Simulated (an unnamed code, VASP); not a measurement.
# HfTeSe: VASP beside the unnamed code

One calculation is typed for both programs; each brings its own data sets. How far apart do they land? The cell is taken from a series of runs on this material, whose earlier steps may have relaxed, scaled, displaced or heated it; both programs get it as it stands.

Main program and level: unnamed code; plane waves, with VASP 6.6.1 beside it; PBEsol.

## 1. The starting structure

The cell holds 3 atoms: 1 Hf, 1 Se and 1 Te. Its edges and angles: a = 3.793 Å, b = 3.793 Å, c = 30.000 Å, α = 90.0°, β = 90.0°, γ = 120.0°. Vacuum lies along c.

Structure file:

```xyz
3
Lattice="3.7927 0.0000 0.0000 -1.8963 3.2846 0.0000 0.0000 0.0000 30.0000" Properties=species:S:1:pos:R:3
Hf    0.0000    0.0000   10.0939
Se    0.0000    2.1897   11.5759
Te    1.8963    1.0949    8.2302
```

## 2. VASP: zone-centre phonons, PBEsol

Second derivatives magnify differences that forces hide, and they need a tight electronic threshold.

Lines of VASP's logs that name or quote its potential files are left out.

Input file INCAR:

```
SYSTEM = HfTeSe
PREC = Accurate
ENCUT = 500
EDIFF = 1E-08
NELM = 120
ISMEAR = 1
SIGMA = 0.2
LREAL = .FALSE.
ALGO = Normal
GGA = PS
NBANDS = 17
LASPH = .TRUE.
LORBIT = 11
LWAVE = .FALSE.
LCHARG = .FALSE.
ISIF = 2
IBRION = 8
GGA_COMPAT = .FALSE.
NELMDL = -8
KPAR = 2
```

Input file POSCAR:

```
HfTeSe
1.0
    3.7926951833      0.0000000000      0.0000000000
   -1.8963475917      3.2845703776      0.0000000000
    0.0000000000      0.0000000000     30.0000000000
Hf Se Te
1 1 1
Direct
    0.0000000000      0.0000000000      0.3364625827
    0.3333333333      0.6666666667      0.3858626261
    0.6666666667      0.3333333333      0.2743414579
```

Input file KPOINTS:

```
Automatic mesh
0
Gamma
12 12 1
0 0 0
```

PAW data sets: Hf_pv, Se and Te (PBE family, release 64).

On the command line:

```sh
$ mpirun -np 2 vasp_std
```

Numbers of over 12 decimals in the logs are rounded to 6 here.

The log of the run:

```text
[banner, memory and clock lines left out]
running    2 mpi-ranks, on    1 nodes
 distrk:  each k-point on    1 cores,    2 groups
 distr:  one band on    1 cores,    1 groups

 POSCAR found type information on POSCAR HfSeTe
 POSCAR found :  3 types and       3 ions
|                                                                             |
|               ----> ADVICE to this user running VASP <----                  |
|                                                                             |
|     You enforced a specific xc type in the INCAR file but a different       |
|     [... a line on the potential file left out ...]
|     I HOPE YOU KNOW WHAT YOU ARE DOING!                                     |
|                                                                             |

 LDA part: xc-table for (Slater+PW92), standard interpolation
 POSCAR, INCAR and KPOINTS ok, starting setup
 FFT: planning ... GRIDC
 FFT: planning ... GRID_SOFT
 FFT: planning ... GRID
 WAVECAR not read
 entering main loop
       N       E                     dE             d eps       ncg     rms          rms(c)
DAV:   1     0.102815985117E+03    0.10282E+03   -0.86305E+03   798   0.869E+02
DAV:   2    -0.104706797134E+02   -0.11329E+03   -0.11157E+03   835   0.157E+02
DAV:   3    -0.218888384483E+02   -0.11418E+02   -0.11376E+02   948   0.500E+01
DAV:   4    -0.221122772284E+02   -0.22344E+00   -0.22317E+00  1051   0.825E+00
DAV:   5    -0.221138029990E+02   -0.15258E-02   -0.15252E-02   978   0.645E-01
DAV:   6    -0.221138525162E+02   -0.49517E-04   -0.49515E-04  1035   0.878E-02
DAV:   7    -0.221138530701E+02   -0.55394E-06   -0.55384E-06   971   0.921E-03
DAV:   8    -0.221138530898E+02   -0.19646E-07   -0.19440E-07  1036   0.136E-03    0.463E+01
DAV:   9    -0.211378036782E+02    0.97605E+00   -0.30404E+00   715   0.777E+00    0.326E+01
DAV:  10    -0.210816041204E+02    0.56200E-01   -0.17987E+00   839   0.686E+00    0.904E+00
DAV:  11    -0.210067179082E+02    0.74886E-01   -0.41977E-01   824   0.319E+00    0.132E+00
DAV:  12    -0.210039395167E+02    0.27784E-02   -0.39322E-02   841   0.101E+00    0.757E-01
DAV:  13    -0.210034023553E+02    0.53716E-03   -0.38582E-03   849   0.336E-01    0.151E-01
DAV:  14    -0.210032730751E+02    0.12928E-03   -0.35720E-04   913   0.925E-02    0.746E-02
[...]
DAV:  24    -0.210040012942E+02   -0.75429E-05   -0.21191E-07   799   0.105E-03    0.636E-04
DAV:  25    -0.210040041719E+02   -0.28777E-05   -0.46267E-08   819   0.539E-04    0.207E-04
DAV:  26    -0.210040057973E+02   -0.16255E-05   -0.26485E-08   762   0.386E-04    0.715E-05
DAV:  27    -0.210040063456E+02   -0.54825E-06   -0.50371E-09   734   0.202E-04    0.616E-05
DAV:  28    -0.210040064657E+02   -0.12014E-06    0.29060E-10   731   0.709E-05    0.444E-05
DAV:  29    -0.210040065210E+02   -0.55255E-07    0.57136E-10   641   0.447E-05    0.157E-05
DAV:  30    -0.210040065357E+02   -0.14698E-07    0.77028E-10   607   0.224E-05    0.601E-06
DAV:  31    -0.210040065381E+02   -0.24365E-08    0.80683E-10   538   0.868E-06
   1 F= -.21004007E+02 E0= -.21002805E+02  d E =-.360323E-02
 Linear response reoptimize wavefunctions to high precision
DAV:   1    -0.210040065406E+02   -0.24829E-08    0.78276E-10   658   0.805E-06
DAV:   2    -0.210040065405E+02    0.45475E-10    0.79340E-10   480   0.229E-06
 Linear response DOF=           6
 Linear response progress:
  Degree of freedom:   1/  6
       N       E                     dE             d eps       ncg     rms          rms(c)
RMM:   1    -0.215969676867E+00   -0.21597E+00    0.44613E+00  2700   0.131E+01
RMM:   2    -0.223265033513E+00   -0.72954E-02   -0.40562E-02  3833   0.127E+00    0.515E-01
RMM:   3    -0.222903591617E+00    0.36144E-03   -0.20957E-03  5453   0.217E-01    0.176E-01
RMM:   4    -0.222577405661E+00    0.32619E-03   -0.20079E-04  5485   0.704E-02    0.135E-01
RMM:   5    -0.222225762953E+00    0.35164E-03   -0.43771E-05  5243   0.418E-02    0.103E-02
RMM:   6    -0.222200895208E+00    0.24868E-04   -0.41607E-06  5878   0.115E-02    0.578E-03
RMM:   7    -0.222205339217E+00   -0.44440E-05   -0.18319E-07  5601   0.450E-03    0.546E-03
RMM:   8    -0.222203935293E+00    0.14039E-05   -0.56898E-08  6067   0.137E-03    0.212E-03
RMM:   9    -0.222203434852E+00    0.50044E-06    0.12563E-08  6204   0.553E-04    0.943E-05
RMM:  10    -0.222203387119E+00    0.47734E-07    0.29329E-07  6243   0.234E-04    0.752E-05
RMM:  11    -0.222203447486E+00   -0.60367E-07    0.65327E-08  6252   0.115E-04    0.380E-05
RMM:  12    -0.222203451350E+00   -0.38643E-08    0.58234E-08  6006   0.679E-05    0.661E-05
 first order change of Fermi-energy  -0.36701E-03
 force on displaced ion       1 direction 1 :  -4.176   0.000   0.000
 Linear response progress:
  Degree of freedom:   2/  6
       N       E                     dE             d eps       ncg     rms          rms(c)
RMM:   1    -0.263868172218E+00   -0.26387E+00    0.47635E+00   696   0.133E+01
RMM:   2    -0.271780957951E+00   -0.79128E-02   -0.42713E-02   989   0.128E+00    0.535E-01
RMM:   3    -0.270983647123E+00    0.79731E-03   -0.29784E-03  1366   0.260E-01    0.246E-01
RMM:   4    -0.270606953537E+00    0.37669E-03   -0.28349E-04  1425   0.849E-02    0.186E-01
RMM:   5    -0.270202493457E+00    0.40446E-03   -0.92731E-05  1333   0.540E-02    0.224E-02
[...]
RMM:   1    -0.796046803898E-01   -0.79605E-01    0.88762E-02  6261   0.142E+00
RMM:   2    -0.801916217592E-01   -0.58694E-03   -0.28145E-03  4508   0.253E-01    0.385E-01
RMM:   3    -0.803923430452E-01   -0.20072E-03   -0.40972E-04  4523   0.945E-02    0.247E-01
RMM:   4    -0.808908142091E-01   -0.49847E-03   -0.25635E-04  4322   0.774E-02    0.302E-02
RMM:   5    -0.807398007822E-01    0.15101E-03   -0.22244E-05  4390   0.231E-02    0.177E-02
RMM:   6    -0.807269343010E-01    0.12866E-04   -0.29820E-06  4917   0.793E-03    0.636E-03
RMM:   7    -0.807418941762E-01   -0.14960E-04   -0.82208E-07  4437   0.356E-03    0.242E-03
RMM:   8    -0.807382567589E-01    0.36374E-05   -0.79572E-08  4934   0.109E-03    0.175E-03
RMM:   9    -0.807381597000E-01    0.97059E-07    0.22049E-08  4933   0.324E-04    0.107E-03
RMM:  10    -0.807368951663E-01    0.12645E-05    0.24541E-08  4246   0.342E-04    0.430E-04
RMM:  11    -0.807366504830E-01    0.24468E-06    0.13605E-10  4749   0.101E-04    0.219E-05
RMM:  12    -0.807366642282E-01   -0.13745E-07   -0.39491E-09  5417   0.411E-05    0.366E-05
RMM:  13    -0.807366690132E-01   -0.47850E-08   -0.35705E-09  4906   0.181E-05    0.682E-06
 first order change of Fermi-energy   0.15930E-03
 force on displaced ion       2 direction 1 :  -4.610   0.000   0.001
 Linear response progress:
  Degree of freedom:   4/  6
       N       E                     dE             d eps       ncg     rms          rms(c)
RMM:   1    -0.116293265658E+00   -0.11629E+00    0.94110E-02  1578   0.139E+00
RMM:   2    -0.116197959310E+00    0.95306E-04   -0.22184E-03  1161   0.217E-01    0.401E-01
RMM:   3    -0.116065287544E+00    0.13267E-03   -0.46379E-04  1170   0.938E-02    0.254E-01
RMM:   4    -0.116178564451E+00   -0.11328E-03   -0.14741E-04  1164   0.493E-02    0.190E-02
RMM:   5    -0.116136960946E+00    0.41604E-04   -0.90192E-06  1121   0.126E-02    0.131E-02
RMM:   6    -0.116114454374E+00    0.22507E-04   -0.13630E-06  1171   0.494E-03    0.710E-03
RMM:   7    -0.116107283648E+00    0.71707E-05   -0.33259E-07  1171   0.231E-03    0.160E-03
RMM:   8    -0.116113221669E+00   -0.59380E-05   -0.74812E-08  1128   0.106E-03    0.122E-03
RMM:   9    -0.116113534143E+00   -0.31247E-06   -0.42077E-08  1190   0.673E-04    0.645E-04
RMM:  10    -0.116112279619E+00    0.12545E-05   -0.47692E-09  1067   0.293E-04    0.174E-04
RMM:  11    -0.116112110673E+00    0.16895E-06   -0.78042E-09  1228   0.230E-04    0.153E-04
RMM:  12    -0.116112132010E+00   -0.21338E-07   -0.18845E-09  1204   0.905E-05    0.114E-04
RMM:  13    -0.116112296002E+00   -0.16399E-06   -0.71966E-09  1264   0.163E-04    0.621E-05
RMM:  14    -0.116112283363E+00    0.12639E-07   -0.10493E-09  1253   0.512E-05    0.492E-05
RMM:  15    -0.116112347156E+00   -0.63793E-07   -0.77106E-09  1277   0.572E-05    0.161E-05
RMM:  16    -0.116112400951E+00   -0.53795E-07    0.68817E-09  1242   0.277E-05    0.158E-05
RMM:  17    -0.116112440558E+00   -0.39607E-07    0.11880E-08  1243   0.332E-05    0.106E-05
RMM:  18    -0.116112432797E+00    0.77617E-08    0.13505E-08  1223   0.230E-05    0.602E-06
 first order change of Fermi-energy  -0.83939E+00
 force on displaced ion       2 direction 3 :  -0.000   0.000  -8.413
 Linear response progress:
  Degree of freedom:   5/  6
       N       E                     dE             d eps       ncg     rms          rms(c)
RMM:   1    -0.413595364455E-01   -0.41360E-01    0.34535E-02  6203   0.910E-01
RMM:   2    -0.423080231759E-01   -0.94849E-03   -0.17183E-03  4700   0.199E-01    0.248E-01
RMM:   3    -0.424003763356E-01   -0.92353E-04   -0.19743E-04  4445   0.704E-02    0.156E-01
RMM:   4    -0.426018448088E-01   -0.20147E-03   -0.75834E-05  4373   0.461E-02    0.102E-02
RMM:   5    -0.425761288958E-01    0.25716E-04   -0.47596E-06  4639   0.116E-02    0.617E-03
RMM:   6    -0.425624279547E-01    0.13701E-04   -0.82487E-07  4608   0.484E-03    0.223E-03
RMM:   7    -0.425637333878E-01   -0.13054E-05   -0.58485E-08  4815   0.144E-03    0.154E-03
RMM:   8    -0.425620065691E-01    0.17268E-05   -0.21927E-08  4603   0.563E-04    0.560E-04
RMM:   9    -0.425623062858E-01   -0.29972E-06   -0.41339E-08  4963   0.204E-04    0.269E-04
RMM:  10    -0.425623450904E-01   -0.38805E-07    0.12750E-08  4880   0.794E-05    0.692E-05
RMM:  11    -0.425623278467E-01    0.17244E-07    0.15184E-08  4895   0.300E-05    0.224E-05
RMM:  12    -0.425623096837E-01    0.18163E-07    0.63196E-09  4838   0.152E-05    0.753E-06
RMM:  13    -0.425623047988E-01    0.48848E-08   -0.35360E-10  4884   0.111E-05    0.167E-06
 first order change of Fermi-energy   0.19804E-03
 force on displaced ion       3 direction 1 :  -2.848  -0.000  -0.001
 Linear response progress:
  Degree of freedom:   6/  6
       N       E                     dE             d eps       ncg     rms          rms(c)
RMM:   1    -0.797246710635E-01   -0.79725E-01    0.59474E-02  1542   0.974E-01
RMM:   2    -0.800365460176E-01   -0.31187E-03   -0.24890E-03  1226   0.241E-01    0.502E-01
RMM:   3    -0.799564329766E-01    0.80113E-04   -0.28831E-04  1106   0.851E-02    0.301E-01
RMM:   4    -0.800533118064E-01   -0.96879E-04   -0.10343E-04  1099   0.455E-02    0.515E-02
RMM:   5    -0.800278899755E-01    0.25422E-04   -0.17368E-05  1100   0.196E-02    0.131E-02
RMM:   6    -0.800193250269E-01    0.85649E-05   -0.15213E-06  1134   0.624E-03    0.793E-03
RMM:   7    -0.800101244578E-01    0.92006E-05   -0.62397E-07  1183   0.336E-03    0.285E-03
RMM:   8    -0.800147620985E-01   -0.46376E-05   -0.57229E-08  1148   0.130E-03    0.211E-03
RMM:   9    -0.800159300917E-01   -0.11680E-05   -0.13169E-08  1219   0.458E-04    0.143E-03
RMM:  10    -0.800164710758E-01   -0.54098E-06   -0.16668E-08  1143   0.351E-04    0.396E-04
RMM:  11    -0.800177505617E-01   -0.12795E-05   -0.17891E-08  1142   0.222E-04    0.177E-04
RMM:  12    -0.800183509418E-01   -0.60038E-06   -0.15237E-08  1244   0.195E-04    0.188E-04
RMM:  13    -0.800190454070E-01   -0.69447E-06   -0.60663E-08  1244   0.241E-04    0.545E-05
RMM:  14    -0.800191712826E-01   -0.12588E-06   -0.31605E-08  1255   0.717E-05    0.332E-05
RMM:  15    -0.800192706357E-01   -0.99353E-07   -0.22517E-09  1263   0.696E-05    0.134E-05
RMM:  16    -0.800192361031E-01    0.34533E-07    0.20838E-08  1271   0.480E-05    0.352E-05
RMM:  17    -0.800192286596E-01    0.74435E-08    0.20522E-09  1212   0.306E-05    0.839E-06
 first order change of Fermi-energy  -0.78151E+00
 force on displaced ion       3 direction 3 :   0.000  -0.000  -8.650
 Linear response finished
```

Hardware: 2 MPI ranks of Intel Xeon Platinum 8259CL at 2.50GHz (Skylake/Cascade Lake), shared host.

Parts of OUTCAR (step 2):

```text
ion  position               nearest neighbor table
   1  0.000  0.000  0.336-   2 2.64   2 2.64   2 2.64   3 2.88   3 2.88   3 2.88
   2  0.333  0.667  0.386-   1 2.64   1 2.64   1 2.64
   3  0.667  0.333  0.274-   1 2.88   1 2.88   1 2.88

  LATTYP: Found a hexagonal cell.
 ALAT       =     3.7926951833
 C/A-ratio  =     7.9099422838

 Subroutine GETGRP returns: Found  6 space group operations
 (whereof  6 operations were pure point group operations)

The static configuration has the point symmetry C_3v.

 Found     19 irreducible k-points:

   k-points           NKPTS =     19   k-points in BZ     NKDIM =     19   number of bands    NBANDS=     17

   dimension x,y,z NGX =    28 NGY =   28 NGZ =  224
   dimension x,y,z NGXF=    56 NGYF=   56 NGZF=  448

   ENCUT  =  500.0 eV  36.75 Ry    6.06 a.u.   6.91  6.91 54.70*2*pi/ulx,y,z

   NELECT =      22.0000    total number of electrons

 k-points in reciprocal lattice and weights: Automatic mesh
   0.00000000  0.00000000  0.00000000       0.007
   0.08333333  0.00000000  0.00000000       0.042
   0.16666667  0.00000000  0.00000000       0.042
   0.25000000  0.00000000  0.00000000       0.042
   0.33333333  0.00000000  0.00000000       0.042
   0.41666667  0.00000000  0.00000000       0.042
   0.50000000  0.00000000  0.00000000       0.021
   0.08333333  0.08333333  0.00000000       0.042
   0.16666667  0.08333333  0.00000000       0.083
[...]
0.33333333  0.25000000  0.00000000       0.083
   0.33333333  0.33333333  0.00000000       0.014

 average (electrostatic) potential at core
       1 -45.7310       2 -60.8635       3 -96.4551

  Total       -0.0764757     -0.0764757     -0.0694221      0.0000000      0.0000000      0.0000000
  in kB       -0.3278583     -0.3278583     -0.2976191      0.0000000      0.0000000      0.0000000
  external PRESSURE =      -0.3177786 kB  Pullay stress =       0.0000000 kB

  energy-cutoff  :      500.00
  volume of cell :      373.72
      direct lattice vectors                 reciprocal lattice vectors
     3.792695183  0.000000000  0.000000000     0.263664743  0.152226910  0.000000000
    -1.896347592  3.284570378  0.000000000     0.000000000  0.304453820  0.000000000
     0.000000000  0.000000000 30.000000000     0.000000000  0.000000000  0.033333333

 POSITION                                       TOTAL-FORCE (eV/Angst)
 -----------------------------------------------------------------------------------
      0.00000      0.00000     10.09388         0.000000      0.000000      0.015378
     -0.00000      2.18971     11.57588        -0.000000      0.000000     -0.027345
      1.89635      1.09486      8.23024         0.000000     -0.000000      0.011967
 -----------------------------------------------------------------------------------
    total drift:                                0.000000     -0.000000     -0.000141

 Eigenvectors and eigenvalues of the dynamical matrix
 ----------------------------------------------------

   1 f  =    6.314317 THz    39.674023 2PiTHz  210.622937 cm-1    26.113904 meV
             X         Y         Z           dx          dy          dz
      0.000000  0.000000 10.093877     0.000000   -0.000000   -0.681456
     -0.000000  2.189714 11.575879     0.000000   -0.000000    0.679640
      1.896348  1.094857  8.230244    -0.000000    0.000000    0.271490

   2 f  =    4.785480 THz    30.068058 2PiTHz  159.626434 cm-1    19.791147 meV
             X         Y         Z           dx          dy          dz
      0.000000  0.000000 10.093877     0.000000   -0.000000    0.268114
     -0.000000  2.189714 11.575879     0.000000   -0.000000    0.577006
      1.896348  1.094857  8.230244    -0.000000    0.000000   -0.771478

   3 f  =    4.248030 THz    26.691159 2PiTHz  141.699024 cm-1    17.568432 meV
             X         Y         Z           dx          dy          dz
      0.000000  0.000000 10.093877    -0.152930    0.376126   -0.000000
     -0.000000  2.189714 11.575879     0.334309   -0.822222   -0.000000
      1.896348  1.094857  8.230244    -0.081942    0.201534    0.000000

   4 f  =    4.248030 THz    26.691159 2PiTHz  141.699024 cm-1    17.568432 meV
             X         Y         Z           dx          dy          dz
      0.000000  0.000000 10.093877     0.376126    0.152930   -0.000000
     -0.000000  2.189714 11.575879    -0.822222   -0.334309   -0.000000
      1.896348  1.094857  8.230244     0.201534    0.081942   -0.000000

   5 f  =    2.719971 THz    17.090084 2PiTHz   90.728476 cm-1    11.248892 meV
             X         Y         Z           dx          dy          dz
      0.000000  0.000000 10.093877    -0.229350    0.564084    0.000000
     -0.000000  2.189714 11.575879    -0.032110    0.078975    0.000000
      1.896348  1.094857  8.230244     0.297034   -0.730555    0.000000

   6 f  =    2.719971 THz    17.090084 2PiTHz   90.728476 cm-1    11.248892 meV
             X         Y         Z           dx          dy          dz
      0.000000  0.000000 10.093877    -0.564084   -0.229350   -0.000000
     -0.000000  2.189714 11.575879    -0.078975   -0.032110   -0.000000
      1.896348  1.094857  8.230244     0.730555    0.297034   -0.000000

   7 f/i=    0.001427 THz     0.008969 2PiTHz    0.047616 cm-1     0.005904 meV
             X         Y         Z           dx          dy          dz
      0.000000  0.000000 10.093877     0.000000    0.000000   -0.680979
     -0.000000  2.189714 11.575879     0.000000    0.000000   -0.452938
      1.896348  1.094857  8.230244     0.000000    0.000000   -0.575425

   8 f/i=    0.002415 THz     0.015172 2PiTHz    0.080543 cm-1     0.009986 meV
             X         Y         Z           dx          dy          dz
      0.000000  0.000000 10.093877    -0.677682   -0.071392   -0.000000
     -0.000000  2.189714 11.575879    -0.450190   -0.047426   -0.000000
      1.896348  1.094857  8.230244    -0.571926   -0.060251   -0.000000

   9 f/i=    0.002415 THz     0.015172 2PiTHz    0.080543 cm-1     0.009986 meV
             X         Y         Z           dx          dy          dz
      0.000000  0.000000 10.093877     0.071392   -0.677682   -0.000000
     -0.000000  2.189714 11.575879     0.047426   -0.450190   -0.000000
      1.896348  1.094857  8.230244     0.060251   -0.571926   -0.000000

 ELASTIC MODULI CONTR FROM IONIC RELAXATION (kBar)
 Direction    XX          YY          ZZ          XY          YZ          ZX
 --------------------------------------------------------------------------------
 XX         -97.4740    -60.8590   -135.8516      0.0000     47.4696     -0.0000
 YY         -60.8590    -97.4740   -135.8516      0.0000    -47.4696      0.0000
 ZZ        -135.8516   -135.8516   -235.7617      0.0000     -0.0000      0.0000
 XY           0.0000      0.0000      0.0000    -18.3075      0.0000     43.8207
 YZ          47.4696    -47.4696     -0.0000      0.0000   -127.4030      0.0000
 ZX          -0.0000      0.0000      0.0000     43.8207      0.0000   -106.3724
 --------------------------------------------------------------------------------
```

Harder data sets than Hf_pv exist (the GW ones), and pressures, volumes and forces can shift noticeably with them.

(Continued in part 2 of 2.)

[Lines on the potential files, build, host, timing and source positions are cut from VASP's logs without a mark.]

[Logs are printed without paths, hosts, clocks, repeated set-up lines and the standing remarks that a program may print on its own settings, such as how far it seeks lower states.]

[Hosts, paths, dates, database ids (printed as entryN), source tags and the programs' standing remarks are cut or masked in the printed files.]

[VASP runs that did not converge can be left out without a line of their own.]
